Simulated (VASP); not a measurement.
Here is the system:

```
CELL_PARAMETERS angstrom
      0.00000     2.13377     2.13377
      2.13377     0.00000     2.13377
      2.13377     2.13377     0.00000
ATOMIC_POSITIONS crystal
  Fe 0.00000 0.00000 0.00000
  O  0.50000 0.50000 0.50000
```

Level of theory: PBE GGA, VASP's PBE PAW potentials (set 64) (plane waves; VASP 6.6.1). Numerical set-up: 400 eV cut-off, 18×18×18 Γ-centred mesh, Fermi-Dirac smearing of 0.10 eV, potentials Fe O.

The run has a spin-polarised start. With one Fe per cell, the order is ferromagnetic. Other spin orders were not tried in this run.

### Question
Estimate the cell moment, energy per atom (σ→0), band gap (on the k-mesh) with the smallest direct gap where there is one.

### Answer

```json
{
 "band gap (on the k-mesh)": "none (metal, semimetal or under 0.01 eV)",
 "cell_moment": "3.99 μB",
 "energy per atom (σ→0)": "-720.5 kJ/mol-atom"
}
```

### Question
Give the moment on each site (PAW-sphere projection).

### Answer

```json
[
 {"site": "Fe1", "moment (μB)": "3.61"},
 {"site": "O2", "moment (μB)": "0.31"}
]
```

Only differences to runs with the same potentials and settings are physical.

The structure comes from a computed database's FeO entry; how it stands against other phases isn't given here. The cell was not relaxed at this level.
